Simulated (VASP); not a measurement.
Computed with PBE GGA, VASP's PBE PAW potentials (set 64) (plane waves; VASP).

VASP input:

File POSCAR:
```
SiC
1
    3.0766200000     0.0000000000     0.0000000000
   -1.5383100000     2.6644310000     0.0000000000
    0.0000000000     0.0000000000    15.0980800000
Si C
6 6
Direct
  0.3702900000   0.6834300000   0.8347170000
  0.6395520000   0.3234970000   0.3342800000
  0.6682860000   0.3233990000   0.6684370000
  0.3217230000   0.6715490000   0.1623690000
  0.0214240000   0.0140150000   0.4990410000
 -0.0177430000   0.0048950000   0.9973050000
  0.0083050000   0.0010180000   0.8777220000
 -0.0057710000   0.0060950000   0.3720540000
  0.3485100000   0.6701210000   0.7093630000
  0.6615080000   0.3137510000   0.2094680000
  0.6690240000   0.3394870000   0.5421190000
  0.3148920000   0.6487430000   0.0393450000
```

File KPOINTS:
```
Automatic mesh
0
Gamma
8 8 2
0 0 0
```

### INCAR
```
# general
SYSTEM = SiC
PREC   = Accurate
ENCUT  = 400   # plane-wave cut-off (eV)
LREAL  = .FALSE.   # projection in real space or not
LASPH  = .TRUE.

# electronic loop
EDIFF  = 1E-6   # SCF stop (eV)
NELM   = 100
ALGO   = Normal

# smearing
ISMEAR = 0   # Gaussian
SIGMA  = 0.02   # width (eV)

# functional
GGA    = PE

# ions
ISIF   = 2

# output
LWAVE  = .FALSE.
LCHARG = .FALSE.
```

POTCAR, in this order: Si C (PBE.64 set). Program: vasp_std.

At this cut-off the stress carries a Pulay error, which pulls relaxed volumes low.

Task: Predict the energy per atom (σ→0), pressure.

Result: 
```json
{
  "energy per atom (σ→0)": "-7.495 eV/atom",
  "pressure": "3.50 GPa"
}
```

OSZICAR:
```
...
DAV:   8    -0.899409813733E+02    0.42674E-01   -0.20669E-01  5119   0.208E+00    0.119E+00
DAV:   9    -0.899377955016E+02    0.31859E-02   -0.27741E-02  5168   0.871E-01    0.197E-01
DAV:  10    -0.899383117953E+02   -0.51629E-03   -0.22376E-03  5400   0.253E-01    0.120E-01
DAV:  11    -0.899385968779E+02   -0.28508E-03   -0.45045E-04  5154   0.126E-01    0.321E-02
DAV:  12    -0.899386019638E+02   -0.50860E-05   -0.36436E-05  5720   0.365E-02    0.161E-02
DAV:  13    -0.899386045290E+02   -0.25652E-05   -0.19299E-05  5154   0.233E-02    0.394E-03
DAV:  14    -0.899386047940E+02   -0.26499E-06   -0.13859E-06  3523   0.764E-03
   1 F= -.89938605E+02 E0= -.89938605E+02  d E =-.471716E-24
```

The structure comes from a computed database's SiC entry; how it stands against other phases isn't given here. The cell was not relaxed at this level, atoms are displaced from their ideal sites.
